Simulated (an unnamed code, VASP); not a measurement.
# Al61GaO93 (amorphous Al2O3): VASP beside the unnamed code, part 2 of 2

Wanted: the spread between two codes on one cell, functional and k mesh. Of the first pair: The structure shown is the start of the unnamed-code relaxation below; VASP solves that cell, so the two are compared at the walk's first step.

VASP 6.6.1 and the unnamed code.

So far. Step 3 (VASP: single point, RPBE, start cell, pair 1): The run ends at a pressure of 5.58 GPa, with forces up to 2.3 eV/Å.

### Step 6. VASP: single point, RPBE, relaxed atoms in a fixed cell, pair 2

Level of this step: RPBE, zero-moment start; plane waves and PAW (Al, Ga_d, O) (VASP).

The same cell, functional, mesh and smearing now go to VASP, with its own data sets.

Input file INCAR:

```
SYSTEM = Al61GaO93
PREC = Accurate
ENCUT = 520
EDIFF = 1E-06
NELM = 200
ISMEAR = -1
SIGMA = 0.025
LREAL = Auto
ALGO = Normal
GGA = RP
NBANDS = 485
ISPIN = 2
MAGMOM = 0 0 -0 -0 -0 -0 -0 0 0 -0 -0 0 0 0 0 0 0 0 0 0 0 -0 0 -0 0 0 -0 0 0 -0 -0 0 -0 -0 0 -0 0 -0 -0 -0 0 -0 0 0 0 -0 0 0 -0 -0 -0 0 0 -0 -0 -0 -0 -0 0 -0 -0 -0 0 -0 -0 0 0 -0 -0 0 -0 0 0 0 -0 0 -0 0 -0 -0 0 -0 0 0 -0 -0 0 0 0 0 0 0 -0 0 -0 0 -0 0 -0 -0 -0 0 -0 -0 -0 -0 0 -0 0 -0 -0 0 -0 -0 -0 0 0 0 0 -0 0 0 -0 -0 -0 0 -0 0 -0 0 -0 0 0 0 0 -0 0 0 -0 -0 0 0 0 -0 -0 -0 -0 0 0 0 0 -0 0 0 0
LORBIT = 11
LWAVE = .FALSE.
LCHARG = .FALSE.
ISIF = 2
LASPH = .TRUE.
GGA_COMPAT = .FALSE.
```

Input file POSCAR:

```
Al61GaO93
1.0
   11.8191000000      0.0000000000      0.0000000000
    0.0000000000     11.8191000000      0.0000000000
    0.0000000000      0.0000000000     11.8191000000
Al Ga O
61 1 93
Direct
    0.6835100000      0.3123800000      0.4714600000
    0.2114600000      0.2602100000      0.5138800000
[... 17 atom lines left out ...]
    0.6949300000      0.6743600000      0.6257100000
    0.5404000000      0.5807700000      0.4421900000
[... 1 atom line left out ...]
    0.5350400000      0.4341900000      0.0136800000
[... 2 atom lines left out ...]
    0.1296300000      0.4927800000      0.5563300000
[... 1 atom line left out ...]
    0.3235200000      0.7891500000      0.5917500000
[... 1 atom line left out ...]
    0.2828600000      0.3824200000      0.7372500000
[... 4 atom lines left out ...]
    0.7358000000      0.4389100000      0.8171600000
    0.6064400000      0.6417900000      0.8912900000
[... 2 atom lines left out ...]
    0.4281700000      0.2376700000      0.8684900000
[... 3 atom lines left out ...]
    0.4362800000      0.8049200000      0.8409500000
[... 2 atom lines left out ...]
    0.5520500000      0.3397600000      0.6770100000
[... 3 atom lines left out ...]
    0.1539600000      0.5955700000      0.8110200000
[... 4 atom lines left out ...]
    0.2945400000      0.6189100000      0.3902300000
    0.3092900000      0.4955500000      0.9812700000
[... 4 atom lines left out ...]
    0.5019900000      0.9454900000      0.6147700000
    0.4351900000      0.5826900000      0.6940200000
    0.6222800000      0.4522700000      0.4296000000
[... 6 atom lines left out ...]
    0.2314200000      0.3893600000      0.5926700000
    0.7260800000      0.8129700000      0.5934500000
    0.4560000000      0.6807800000      0.3500900000
    0.2679600000      0.7614300000      0.4445000000
[... 1 atom line left out ...]
    0.6851100000      0.6547300000      0.4265200000
[... 8 atom lines left out ...]
    0.2734100000      0.5021900000      0.8303400000
    0.6975200000      0.6931200000      0.7830700000
[... 3 atom lines left out ...]
    0.4320400000      0.4247600000      0.7016700000
[... 5 atom lines left out ...]
    0.5581300000      0.2399700000      0.7927700000
    0.5632000000      0.8485900000      0.9078800000
    0.4646400000      0.6581300000      0.8357000000
    0.2044700000      0.8824000000      0.6319300000
[... 2 atom lines left out ...]
    0.3267700000      0.8638000000      0.9272600000
[... 1 atom line left out ...]
    0.5552700000      0.6178300000      0.5951400000
[... 6 atom lines left out ...]
    0.2291900000      0.6446200000      0.9798400000
[... 4 atom lines left out ...]
    0.4156900000      0.3556500000      0.9595900000
    0.0745200000      0.5600600000      0.6776900000
[... 1 atom line left out ...]
    0.4165800000      0.8562100000      0.7074600000
[... 1 atom line left out ...]
    0.4324500000      0.5357100000      0.0623800000
    0.4462500000      0.8509700000      0.5088700000
    0.3187000000      0.2389900000      0.7706500000
[... 7 atom lines left out ...]
    0.5508400000      0.2645700000      0.5478700000
[... 4 atom lines left out ...]
    0.6848100000      0.4002500000      0.6848700000
    0.3941000000      0.5088900000      0.4387800000
[... 3 atom lines left out ...]
    0.1556300000      0.7448300000      0.8007100000
[... 1 atom line left out ...]
    0.3086800000      0.6465700000      0.6354200000
[... 3 atom lines left out ...]
    0.6103400000      0.4909600000      0.8926500000
    0.1486500000      0.5900200000      0.4459400000
[... 7 atom lines left out ...]
    0.9440000000      0.8904000000      0.1610900000
```

Input file KPOINTS:

```
Automatic mesh
0
Gamma
1 1 1
0 0 0
```

The projector-augmented-wave data sets are Al, Ga_d and O (PBE family, release 64).

On the command line:

```bash
> export OMP_NUM_THREADS=3
> mpirun -np 1 vasp_gam
```

Log:

```text
[banner, memory and clock lines left out]
running    1 mpi-ranks, on    1 nodes
[...]
Offloading initialized ...    1 GPUs detected
[...]
[... a notice as in an earlier step ...]

 LDA part: xc-table for (Slater+PW92), standard interpolation
 POSCAR, INCAR and KPOINTS ok, starting setup
[...]
entering main loop
       N       E                     dE             d eps       ncg     rms          rms(c)
DAV:   1     0.777807513386E+04    0.77781E+04   -0.42109E+05  1940   0.159E+03
DAV:   2    -0.432946090632E+03   -0.82110E+04   -0.78225E+04  2492   0.403E+02
DAV:   3    -0.120990580610E+04   -0.77696E+03   -0.76818E+03  2294   0.139E+02
DAV:   4    -0.123705176056E+04   -0.27146E+02   -0.27003E+02  2432   0.284E+01
[...]
DAV:  17    -0.108191657470E+04   -0.25984E-05   -0.37801E-05  2424   0.176E-02    0.152E-02
DAV:  18    -0.108191657399E+04    0.70767E-06   -0.44968E-05  2264   0.139E-02    0.703E-03
DAV:  19    -0.108191657463E+04   -0.64267E-06   -0.68508E-06  2184   0.483E-03
   1 F= -.10819166E+04 E0= -.10819166E+04  d E =-.140678E-10  mag=    -0.0000
```

Hardware: 1 × NVIDIA H100 80GB HBM3 (shared with other runs) with 1 MPI rank × 3 threads of AMD EPYC 7R13 (Zen 3), shared host.

Parts of OUTCAR (step 6):

```text
 magnetization (x)
# of ion       s       p       d       tot
------------------------------------------
    1       -0.000   0.000   0.000  -0.000
    2        0.000   0.000   0.000   0.000
    3        0.000  -0.000   0.000  -0.000
    4        0.000   0.000   0.000   0.000
    5        0.000   0.000   0.000   0.000
    6       -0.000   0.000   0.000  -0.000
[...]
153        0.000  -0.000   0.000  -0.000
  154       -0.000  -0.000   0.000  -0.000
  155       -0.000  -0.000   0.000  -0.000
--------------------------------------------------
tot          0.000  -0.000  -0.000  -0.000
```

The run ends at a pressure of 5.37 GPa, with forces up to 0.056 eV/Å.

### Step 7. Side by side

Both answers:

```csv
quantity,unnamed code,VASP,difference
gap on the k mesh (eV),3.654,3.646,+0.008
```

The largest component of a force difference here is 47 meV/Å. A gap on the mesh is an upper bound, since the band edges may lie between its points.

### Step 8. Outcome

| Quantity | Value |
| --- | --- |
| r.m.s. force difference (single point, RPBE, start cell, pair 1) | 11 meV/Å |
| difference in gap on the k mesh (single point, RPBE, relaxed atoms in a fixed cell, pair 2) | 0.0080 eV |
| r.m.s. force difference (single point, RPBE, relaxed atoms in a fixed cell, pair 2) | 11 meV/Å |

What this shows: The r.m.s. force difference is 11 meV/Å (single point, RPBE, start cell, pair 1), within the 12 meV/Å picked in this series as the mark of a large difference. Such differences can come from data sets, numerical settings and the points named under the comparisons, not from the functional's error against experiment.

[Lines on the potential files, build, host, timing and source positions are cut from VASP's logs without a mark.]

[Logs are printed without paths, hosts, clocks, repeated set-up lines and the standing remarks that a program may print on its own settings, such as how far it seeks lower states.]

[Hosts, paths, dates, database ids (printed as entryN), source tags and the programs' standing remarks are cut or masked in the printed files.]

[VASP runs that did not converge can be left out without a line of their own.]
